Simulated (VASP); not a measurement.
A convergence study with VASP on BaF₂ (space group no. 225 when undisturbed): a few settings are varied, all else stays as given below, so the limit is that of these other settings. One atom is moved off its site, so that forces are finite.

```xyz
3
Lattice="0.0000 3.0907 3.0907 3.0907 0.0000 3.0907 3.0907 3.0907 0.0000" Properties=species:S:1:pos:R:3 pbc="T T T"
Ba     0.0000     0.0000     0.0500
F      1.5454     1.5454     1.5454
F      4.6361     4.6361     4.6360
```

Calculation: PBE GGA, VASP's PBE PAW potentials (set 64) (plane waves; VASP). The last row used: 400 eV cut-off, 15×15×15 Γ-centred mesh shifted by (0.5, 0.5, 0.5), Fermi-Dirac smearing of 0.010 eV, potentials Ba_sv F.

Unless said otherwise, spin-orbit coupling is left out, though it shifts the bands of the heavy elements here. Gaps are read on the run's mesh, which can miss a band edge.

```
setting        E (eV/atom)  pressure (GPa)  gap on the mesh (eV)  irreducible k-points
-------------  -----------  --------------  --------------------  --------------------
2×2×2 mesh         -5.7120           -2.93                 7.949                     3
3×3×3 mesh         -5.7076           -3.16                 7.458                    10
4×4×4 mesh         -5.7095           -3.06                 7.210                    20
5×5×5 mesh             [?]             [?]                   [?]                    39
6×6×6 mesh         -5.7095           -3.06                 6.995                    63
7×7×7 mesh         -5.7098           -3.05                 6.949                   100
8×8×8 mesh         -5.7095           -3.06                 6.917                   144
9×9×9 mesh         -5.7096           -3.06                 6.900                   205
10×10×10 mesh      -5.7096           -3.06                 6.882                   275
11×11×11 mesh      -5.7098           -3.05                 6.872                   366
12×12×12 mesh      -5.7096           -3.05                 6.862                   468
13×13×13 mesh      -5.7096           -3.06                   [?]                   595
15×15×15 mesh      -5.7097           -3.05                 6.846                   904
```

What belongs in the gaps?

- 13×13×13 mesh, gap on the mesh (eV): 6.856
- 5×5×5 mesh, E (eV/atom): -5.7092
- 5×5×5 mesh, pressure (GPa): -3.08
- 5×5×5 mesh, gap on the mesh (eV): 7.068

Left out are rungs that failed or repeat a setting and relaxations that didn't move; long series are thinned to 24 rows.

The structure is a typed BaF2 crystal (space group no. 225). The cell was not relaxed at this level, it is distorted from the ideal structure.
